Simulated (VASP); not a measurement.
These are PBEsol GGA, VASP's PBE PAW potentials (set 64) (plane waves; VASP 6.6.1) values and carry that method's errors.

A VASP calculation is set up with these files.

### INCAR
```
ALGO = Normal
EDIFF = 1E-6
ENCUT = 300
GGA = PS
ISIF = 2
ISMEAR = 0
ISPIN = 2
LASPH = .TRUE.
LCHARG = .FALSE.
LMAXMIX = 6
LORBIT = 11
LREAL = .FALSE.
LWAVE = .FALSE.
NELM = 100
PREC = Accurate
SIGMA = 0.272
SYSTEM = Gd(SiOs)2
```

### POSCAR
```
Gd(SiOs)2
1
   -2.0908700000     2.0908700000     4.8300600000
    2.0908700000    -2.0908700000     4.8300600000
    2.0908700000     2.0908700000    -4.8300600000
Gd Si Os
1 2 2
Direct
  0.0000000000   0.0000000000   0.0000000000
  0.6310700000   0.6310700000   0.0000000000
  0.3689300000   0.3689300000   0.0000000000
  0.7500000000   0.2500000000   0.5000000000
  0.2500000000   0.7500000000   0.5000000000
```

KPOINTS:
```
Regular mesh
0
Gamma
  5 5 5
0 0 0
```

POTCAR, in this order: Gd Si Os (PBE.64 set). Program: vasp_std. The INCAR's line for the spin-polarised start is left out here.

Output of the run:

File OUTCAR:
```
 ion  position               nearest neighbor table
   1  0.000  0.000  0.000-   4 3.19   5 3.19   4 3.19   5 3.19   4 3.19   5 3.19   4 3.19   5 3.19
                             2 3.22   2 3.22   3 3.22   3 3.22   2 3.22   3 3.22   2 3.22   3 3.22
   2  0.631  0.631  0.000-   5 2.39   4 2.39   4 2.39   5 2.39   3 2.53   1 3.22   1 3.22   1 3.22
                             1 3.22
   3  0.369  0.369  0.000-   4 2.39   5 2.39   5 2.39   4 2.39   2 2.53   1 3.22   1 3.22   1 3.22
                             1 3.22
   4  0.750  0.250  0.500-   3 2.39   2 2.39   3 2.39   2 2.39   5 2.96   5 2.96   5 2.96   5 2.96
                             1 3.19   1 3.19   1 3.19   1 3.19
   5  0.250  0.750  0.500-   3 2.39   2 2.39   3 2.39   2 2.39   4 2.96   4 2.96   4 2.96   4 2.96
                             1 3.19   1 3.19   1 3.19   1 3.19
  LATTYP: Found a body centered tetragonal cell.
 ALAT       =     4.1817400000
 C/A-ratio  =     2.3100718840
 Subroutine PRICEL returns:
 Original cell was already a primitive cell.
 Subroutine GETGRP returns: Found 16 space group operations
The static configuration has the point symmetry D_4h.
The dynamic configuration has the point symmetry D_4h.
The overall configuration has the point symmetry D_4h.
 Subroutine INISYM returns: Found 16 space group operations
 Subroutine IBZKPT returns following result:
 Found     18 irreducible k-points:

 Following reciprocal coordinates:
            Coordinates               Weight
  0.000000  0.000000  0.000000      1.000000
  0.200000 -0.000000  0.000000      8.000000
  0.400000 -0.000000  0.000000      8.000000
  0.200000  0.200000  0.000000      8.000000
  0.400000  0.200000  0.000000     16.000000
 -0.400000  0.200000 -0.000000     16.000000
 -0.200000  0.200000  0.000000      4.000000
  0.400000  0.400000  0.000000      8.000000
 -0.400000  0.400000  0.000000      4.000000
  0.200000  0.200000  0.200000      8.000000
 -0.200000  0.200000  0.200000      4.000000
 -0.400000  0.400000  0.200000      8.000000
 -0.200000  0.400000  0.200000      8.000000
 -0.400000 -0.400000  0.200000      8.000000
 -0.200000 -0.400000  0.200000      8.000000
 -0.200000 -0.200000  0.200000      2.000000
 -0.400000  0.400000  0.400000      4.000000
 -0.400000 -0.400000  0.400000      2.000000
   k-points           NKPTS =     18   k-points in BZ     NKDIM =     18   number of bands    NBANDS=     29
   number of dos      NEDOS =    301   number of ions     NIONS =      5
   total plane-waves  NPLWV =  32768
   dimension x,y,z NGX =    32 NGY =   32 NGZ =   32
   dimension x,y,z NGXF=    64 NGYF=   64 NGZF=   64
   ions per type =               1   2   2
   PREC   = accura    normal or accurate (medium, high low for compatibility)
   ISTART =      0    job   : 0-new  1-cont  2-samecut
   ICHARG =      2    charge: 1-file 2-atom 10-const
   ISPIN  =      2    spin polarized calculation?
   LNONCOLLINEAR =      F non collinear calculations
   LSORBIT =      F    spin-orbit coupling
   INIWAV =      1    electr: 0-lowe 1-rand  2-diag
   ENCUT  =  300.0 eV  22.05 Ry    4.70 a.u.   8.00  8.00  8.00*2*pi/ulx,y,z
   NELM   =    100;   NELMIN=  2; NELMDL= -5     # of ELM steps
   EDIFF  = 0.1E-05   stopping-criterion for ELM
   LREAL  =      F    real-space projection
   NLSPLINE    = F    spline interpolate recip. space projectors
   LMAXMIX     =    6 max onsite mixed and CHGCAR
   VOSKOWN=      0    Vosko Wilk Nusair interpolation
   EDIFFG = 0.1E-04   stopping-criterion for IOM
   NSW    =      0    number of steps for IOM
   NBLOCK =      1;   KBLOCK =      1    inner block; outer block
   IBRION =     -1    ionic relax: 0-MD 1-quasi-New 2-CG
   NFREE  =      0    steps in history (QN), initial steepest desc. (CG)
   ISIF   =      2    stress and relaxation
   ISYM   =      2    0-nonsym 1-usesym 2-fastsym
   TEIN   =    0.0    initial temperature
   TEBEG  =    0.0;   TEEND  =   0.0 temperature during run
   SMASS  =  -3.00    Nose mass-parameter (am)
   PSTRESS=    0.0 pullay stress
...
```

File OSZICAR:
```
       N       E                     dE             d eps       ncg     rms          rms(c)
DAV:   1     0.191597833042E+03    0.19160E+03   -0.12118E+04  2656   0.214E+03
DAV:   2    -0.107759094019E+02   -0.20237E+03   -0.18398E+03  2471   0.336E+02
DAV:   3    -0.472120680631E+02   -0.36436E+02   -0.34359E+02  2696   0.114E+02
DAV:   4    -0.513870248843E+02   -0.41750E+01   -0.41221E+01  3568   0.366E+01
DAV:   5    -0.516179108405E+02   -0.23089E+00   -0.23048E+00  3444   0.903E+00    0.491E+01
DAV:   6    -0.558725550206E+02   -0.42546E+01   -0.30360E+01  2880   0.102E+02    0.117E+02
DAV:   7    -0.525413261056E+02    0.33312E+01   -0.61042E+01  2884   0.105E+02    0.365E+01
DAV:   8    -0.518901174259E+02    0.65121E+00   -0.62894E+00  2775   0.697E+01    0.436E+01
DAV:   9    -0.859055326533E+02   -0.34015E+02   -0.64848E+01  3046   0.104E+02    0.154E+02
DAV:  10    -0.795561076277E+02    0.63494E+01   -0.35012E+00  3039   0.174E+01    0.127E+02
DAV:  11    -0.546623725981E+02    0.24894E+02   -0.51173E+00  2773   0.576E+01    0.617E+01
DAV:  12    -0.513752393587E+02    0.32871E+01   -0.25730E+01  3172   0.508E+01    0.237E+01
DAV:  13    -0.516764653521E+02   -0.30123E+00   -0.19071E+00  3050   0.650E+00    0.213E+01
DAV:  14    -0.517989208671E+02   -0.12246E+00   -0.21074E-01  3345   0.128E+01    0.161E+01
DAV:  15    -0.519262092441E+02   -0.12729E+00   -0.14725E-01  3166   0.114E+01    0.102E+01
DAV:  16    -0.519765061198E+02   -0.50297E-01   -0.77948E-02  3732   0.537E+00    0.966E+00
DAV:  17    -0.520001016672E+02   -0.23596E-01   -0.33577E-02  3718   0.386E+00    0.106E+01
DAV:  18    -0.520067912459E+02   -0.66896E-02   -0.16912E-02  4142   0.189E+00    0.997E+00
DAV:  19    -0.519687995642E+02    0.37992E-01   -0.86448E-03  3112   0.247E+00    0.888E+00
DAV:  20    -0.519374556009E+02    0.31344E-01   -0.47714E-03  3439   0.194E+00    0.844E+00
DAV:  21    -0.518755489375E+02    0.61907E-01   -0.16773E-02  2949   0.445E+00    0.634E+00
DAV:  22    -0.518437680158E+02    0.31781E-01   -0.17350E-02  4035   0.251E+00    0.542E+00
DAV:  23    -0.518458709938E+02   -0.21030E-02   -0.68584E-03  3052   0.436E-01    0.502E+00
DAV:  24    -0.518469623142E+02   -0.10913E-02   -0.33358E-04  3523   0.127E-01    0.501E+00
DAV:  25    -0.518366370344E+02    0.10325E-01   -0.63859E-04  2900   0.854E-01    0.491E+00
DAV:  26    -0.518171809786E+02    0.19456E-01   -0.31571E-03  2746   0.189E+00    0.471E+00
DAV:  27    -0.518019077178E+02    0.15273E-01   -0.27952E-03  3174   0.157E+00    0.445E+00
DAV:  28    -0.517962541926E+02    0.56535E-02   -0.16387E-03  3939   0.663E-01    0.449E+00
DAV:  29    -0.517765431840E+02    0.19711E-01   -0.33582E-03  2601   0.205E+00    0.417E+00
DAV:  30    -0.517324077589E+02    0.44135E-01   -0.22368E-02  2779   0.519E+00    0.338E+00
DAV:  31    -0.517219127349E+02    0.10495E-01   -0.10914E-02  3958   0.158E+00    0.287E+00
DAV:  32    -0.517169597297E+02    0.49530E-02   -0.30832E-03  4046   0.774E-01    0.279E+00
DAV:  33    -0.517078677124E+02    0.90920E-02   -0.22689E-03  3167   0.150E+00    0.274E+00
DAV:  34    -0.517004196178E+02    0.74481E-02   -0.18132E-03  3092   0.129E+00    0.264E+00
DAV:  35    -0.516961829670E+02    0.42367E-02   -0.14518E-03  3803   0.753E-01    0.251E+00
DAV:  36    -0.516897832162E+02    0.63998E-02   -0.12858E-03  2764   0.122E+00    0.238E+00
DAV:  37    -0.516707257022E+02    0.19058E-01   -0.17679E-02  2660   0.457E+00    0.187E+00
DAV:  38    -0.516670776363E+02    0.36481E-02   -0.78707E-03  3889   0.131E+00    0.143E+00
DAV:  39    -0.516624009179E+02    0.46767E-02   -0.34516E-03  2729   0.183E+00    0.131E+00
DAV:  40    -0.516581279641E+02    0.42730E-02   -0.92371E-03  3166   0.276E+00    0.102E+00
DAV:  41    -0.516587964119E+02   -0.66845E-03   -0.61387E-03  2927   0.328E-01    0.883E-01
DAV:  42    -0.516586910724E+02    0.10534E-03   -0.24349E-04  3300   0.194E-01    0.763E-01
DAV:  43    -0.516588236218E+02   -0.13255E-03   -0.73664E-05  3040   0.208E-01    0.790E-01
DAV:  44    -0.516582451871E+02    0.57843E-03   -0.14035E-03  2673   0.115E+00    0.692E-01
DAV:  45    -0.516582448506E+02    0.33648E-06   -0.30161E-04  3612   0.131E-01    0.467E-01
DAV:  46    -0.516586827239E+02   -0.43787E-03   -0.14842E-03  2634   0.116E+00    0.534E-01
DAV:  47    -0.516582289025E+02    0.45382E-03   -0.17358E-03  2627   0.131E+00    0.318E-01
DAV:  48    -0.516582417375E+02   -0.12835E-04   -0.14407E-04  3551   0.173E-01    0.184E-01
DAV:  49    -0.516582422479E+02   -0.51047E-06   -0.32083E-05  3352   0.592E-02    0.198E-01
DAV:  50    -0.516582432175E+02   -0.96953E-06   -0.38575E-06  2553   0.253E-02
   1 F= -.51658243E+02 E0= -.51613066E+02  d E =-.903549E-01  mag=     7.0879
```

OUTCAR:
```
------------------------ aborting loop because EDIFF is reached ----------------------------------------
  FORCE on cell =-STRESS in cart. coord.  units (eV):
  Direction    XX          YY          ZZ          XY          YZ          ZX
  --------------------------------------------------------------------------------------
  Total       -1.7420373     -1.7420373     -1.2459967      0.0000000     -0.0000000      0.0000000
  in kB      -33.0446723    -33.0446723    -23.6352887      0.0000000     -0.0000000      0.0000000
  external PRESSURE =     -29.9082111 kB  Pullay stress =       0.0000000 kB
  volume of cell :       84.46
      direct lattice vectors                 reciprocal lattice vectors
    -2.090870000  2.090870000  4.830060000     0.000000000  0.239134906  0.103518383
     2.090870000 -2.090870000  4.830060000     0.239134906  0.000000000  0.103518383
     2.090870000  2.090870000 -4.830060000     0.239134906  0.239134906  0.000000000
 POSITION                                       TOTAL-FORCE (eV/Angst)
 -----------------------------------------------------------------------------------
      0.00000      0.00000      0.00000         0.000000      0.000000      0.000000
      0.00000      0.00000      6.09621        -0.000000     -0.000000     -0.235299
      0.00000      0.00000      3.56391        -0.000000     -0.000000      0.235299
      0.00000      2.09087      2.41503         0.000000      0.000000      0.000000
      2.09087      0.00000      2.41503         0.000000      0.000000      0.000000
 -----------------------------------------------------------------------------------
    total drift:                                0.000000     -0.000000     -0.000000
  FREE ENERGIE OF THE ION-ELECTRON SYSTEM (eV)
  ---------------------------------------------------
  free  energy   TOTEN  =       -51.6582432175 eV

  energy  without entropy=      -51.5678882906  energy(sigma->0) =      -51.61306575

 total charge

# of ion       s       p       d       f       tot
--------------------------------------------------
    1        2.027   5.587   0.512   7.024  15.150
    2        0.742   0.951   0.000   0.000   1.693
    3        0.742   0.951   0.000   0.000   1.693
    4        0.617   0.641   6.312   0.000   7.570
    5        0.617   0.641   6.312   0.000   7.570
--------------------------------------------------
tot          4.746   8.771  13.136   7.024  33.676

 magnetization (x)

# of ion       s       p       d       f       tot
--------------------------------------------------
    1       -0.003  -0.060   0.081   6.791   6.809
    2       -0.002  -0.003   0.000   0.000  -0.005
    3       -0.002  -0.003   0.000   0.000  -0.005
    4       -0.003   0.004   0.003   0.000   0.004
    5       -0.003   0.004   0.003   0.000   0.004
--------------------------------------------------
tot         -0.014  -0.057   0.087   6.791   6.807
```
(Selected blocks of OUTCAR.)

At this cut-off the stress carries a Pulay error, which pulls relaxed volumes low. The run starts from 7 μB on Gd and zero on the other atoms. With one Gd per cell the order is ferromagnetic by construction; antiferromagnetic orders, which need a larger cell, were not tried.

The structure comes from a computed database's GdOs2Si2 entry (I4/mmm); how it stands against other phases isn't given here. The cell was not relaxed at this level. The k-mesh is coarse (spacing up to 0.42 per Å, 2π included), so the numbers may not be converged in it.
